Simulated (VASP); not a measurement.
# AgPb2: single point with r2SCAN

AgPb2:

```xyz
6
Lattice="-0.0011 -0.0008 5.9829 3.6671 -3.6672 2.9913 3.6675 3.6665 -2.9926" Properties=species:S:1:pos:R:3 pbc="T T T"
Ag    7.2588    0.0209    1.4808
Ag    0.0596    0.0142    4.5801
Pb    4.8162    1.0979    3.0274
Pb    2.5831    1.1682   -0.0511
Pb    2.5081   -1.1479    3.0145
Pb    4.8071   -1.0448    6.0035
```

The cell was built by a generator and needn't be a form met in nature.

| Quantity | Value |
| --- | --- |
| Program | VASP 6.6.1 |
| Task | single point |
| Functional | r2SCAN |
| Potentials or basis | VASP PAW PBE potentials, release 64 (Ag, Pb_d) |
| Cutoff | 520 eV |
| k mesh | 4 × 4 × 4 |
| Occupations | fermi-dirac, width 0.1 eV |
| Spin | no spin polarisation |

```yaml
Pressure: -1.3 GPa
Largest_force: 0.533 eV/Å
Band_gap_on_the_k_mesh: none (metal or under the smearing width)
Valence_electrons_inside_the_program's_atomic_spheres: Ag 9.85; Pb 11.94
```

Forces on the atoms (eV/Å):
```
Ag   0.233  0.046  0.187
Ag  -0.044 -0.022 -0.244
Pb   0.159  0.223  0.066
Pb  -0.344  0.305  0.115
Pb  -0.209 -0.069 -0.038
Pb   0.206 -0.483 -0.088
```

Stress tensor (GPa, compression positive):
```
-0.91 -0.27  0.04
-0.27 -0.98 -0.04
 0.04 -0.04 -2.14
```

Levels at points of the mesh, in eV from the Fermi level:
```
           k point  band 35  band 36  band 37  band 38  band 39  band 40  band 41  band 42  band 43  band 44
(0.00, 0.00, 0.00)    -2.71    -1.82    -1.65    -1.59    -1.56    -1.40    -1.36    -0.54     1.65     2.82
(0.50, 0.00, 0.00)    -3.63    -3.56    -1.23    -0.99     0.08     0.20     1.49     1.68     2.95     3.21
(0.00, 0.50, 0.00)    -2.91    -2.05    -1.98    -1.60    -1.34    -1.17     0.86     3.03     3.19     3.43
(0.50, 0.50, 0.00)    -3.60    -3.52    -1.19    -1.05     0.10     0.16     1.47     1.75     2.95     2.99
(0.00, 0.00, 0.50)    -3.00    -2.15    -1.96    -1.66    -1.30    -1.08     0.88     2.93     3.20     3.44
(0.50, 0.00, 0.50)    -3.61    -3.55    -1.17    -1.13     0.12     0.15     1.58     1.63     2.90     3.05
(0.00, 0.50, 0.50)    -4.53    -2.92    -0.99     0.64     0.77     0.86     1.78     2.13     2.30     3.90
(0.50, 0.50, 0.50)    -3.58    -3.51    -1.24    -1.06     0.09     0.11     1.55     1.61     2.86     3.07
```

It took 12 min on 1 thread of Intel(R) Xeon(R) 6975P-C (Granite Rapids), with other jobs on the host, peak memory 0.48 GiB.

Caveat: the PAW data sets were made with another functional, which shifts forces and pressure a little; tetrahedron occupations give inexact forces and stress in metals. Spin-orbit coupling is left out, which matters for the levels of Pb.
